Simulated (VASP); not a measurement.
These are MS2 meta-GGA, VASP's PBE PAW potentials (set 64) (plane waves; VASP) values and carry that method's errors.

A VASP calculation is set up with these files.

### KPOINTS
```
Automatic mesh
0
Gamma
15 15 15
0 0 0
```

POSCAR:
```
TiN
1.0
  0.0000000000   2.0951275805   2.0951275805
  2.0951275805   0.0000000000   2.0951275805
  2.0951275805   2.0951275805   0.0000000000
Ti N
1 1
Cart
  0.0000000000   0.0000000000   0.0000000000
  2.0951275805   2.0951275805   2.0951275805
```

**INCAR**
```
SYSTEM = TiN
PREC = Accurate
ENCUT = 520
EDIFF = 1E-7
NELM = 100
ALGO = Normal
LREAL = .FALSE.
LASPH = .TRUE.
ISMEAR = 1
SIGMA = 0.1
METAGGA = MS2
LMIXTAU = .TRUE.
LMAXMIX = 4
LWAVE = .FALSE.
LCHARG = .FALSE.
ISIF = 2
```

POTCAR, in this order: Ti_sv N (PBE.64 set). Program: vasp_std.

Q: Predict the energy per atom (σ→0), pressure, band gap (on the k-mesh).

A: 
```
Item                                                         Value
------------------------  ----------------------------------------
energy per atom (σ→0)                              -13.301 eV/atom
band gap (on the k-mesh)  none (metal, semimetal or under 0.01 eV)
pressure                                                  9.62 GPa
```

**OSZICAR**
```
...
DAV:  22    -0.266023901338E+02   -0.68682E-06   -0.19894E-06  4156   0.154E-02    0.375E-03
DAV:  23    -0.266023957053E+02   -0.55715E-05   -0.83878E-07  3476   0.109E-02    0.323E-03
DAV:  24    -0.266023935618E+02    0.21435E-05   -0.26052E-06  3572   0.161E-02    0.553E-04
DAV:  25    -0.266023955274E+02   -0.19656E-05   -0.20068E-07  2440   0.613E-03    0.241E-04
DAV:  26    -0.266023957168E+02   -0.18937E-06   -0.45618E-09  1452   0.842E-04    0.210E-04
DAV:  27    -0.266023961217E+02   -0.40495E-06   -0.26847E-09  1452   0.641E-04    0.238E-04
DAV:  28    -0.266023960895E+02    0.32239E-07   -0.13579E-09  1444   0.590E-04
   1 F= -.26602396E+02 E0= -.26602447E+02  d E =0.153930E-03
```

The compound is TiN in the rock salt structure. This cell is one point of a volume scan, at 0.97 of the reference volume. The electron count is odd and the run is not spin-polarised, which forces a metal.
